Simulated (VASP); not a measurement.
Here is a VASP 6.6.1 calculation.

Contents of INCAR:

```
SYSTEM = Si5I
PREC = Accurate ; ENCUT = 520
EDIFF = 1E-7 ; ISMEAR = 0
SIGMA = 0.03 ; LREAL = .FALSE.
LASPH = .TRUE. ; NELM = 60
ALGO = Fast ; ISIF = 2
LWAVE = .FALSE. ; LCHARG = .TRUE.
LDIPOL = .TRUE. ; IDIPOL = 3
DIPOL = 0.5 0.5 0.500 ; GGA = PE
LVHAR = .TRUE. ; LVACPOTAV = .TRUE.
KPAR = 2
```

Contents of KPOINTS:

```
Automatic mesh
0
G
  3 3 1
  0 0 0
```

Contents of POSCAR:

```
Si5I                                    
1.0
    3.8668983000      0.0000000000      0.0000000000
   -1.9334491000      3.3488322000      0.0000000000
    0.0000000000      0.0000000000     32.3385258000
  Si              I             
    10     2
Direct
     0.0000000000000000    0.0000000000000000    0.2928480495400503
     0.6666669999999968    0.3333330000000032    0.3166661474817000
     0.6666669999999968    0.3333330000000032    0.3900202029524030
     0.3333330000000032    0.6666669999999968    0.4145300089285795
     0.3333330000000032    0.6666669999999968    0.4878019924348920
     1.0000000000000000    0.0000000000000000    0.5122011175651096
     1.0000000000000000    0.0000000000000000    0.5854699910714205
     0.6666669999999968    0.3333330000000032    0.6099797970475971
     0.6666669999999968    0.3333330000000032    0.6833338525182999
     0.3333330000000032    0.6666669999999968    0.7071519504599495
     0.3333330000000032    0.6666669999999968    0.7833564806993890
     0.0000000000000000    1.0000000000000000    0.2166435193006111
```

Potentials or basis: VASP PAW PBE potentials, release 64 (Si, I).

Command:

```console
$ cat potpaw_PBE.64/Si/POTCAR potpaw_PBE.64/I/POTCAR > POTCAR
$ mpirun -np 8 vasp_std > vasp.out
```

Task: Predict the ionisation potential of the upper face.

Result: 4.45 eV.

Task: What does it give for the largest force?

Result: 0.105 eV/Å.

Task: Estimate the band gap on the k mesh.

Result: 0.53 eV, indirect (least direct gap 1.09 eV).

Forces in eV/Å, atoms in the order of the input:
```
Si   0.000  0.000  0.105
Si   0.000  0.000 -0.011
Si   0.000  0.000  0.076
Si   0.000  0.000 -0.041
Si   0.000  0.000  0.050
Si   0.000  0.000 -0.050
Si   0.000  0.000  0.041
Si   0.000  0.000 -0.076
Si   0.000  0.000  0.011
Si   0.000  0.000 -0.105
I    0.000  0.000 -0.043
I    0.000  0.000  0.043
```

Caveat: the k mesh is coarse (spacing up to 0.63 Å⁻¹), so the values aren't converged; spin-orbit coupling is left out, which moves the levels of the heavy elements. A hybrid or GW would open this gap; PBE tends to underestimate it.

Cost: the VASP run behind this needed 51 s on 8 MPI ranks of Intel Xeon Platinum 8488C (Sapphire Rapids). The host was shared with other jobs.
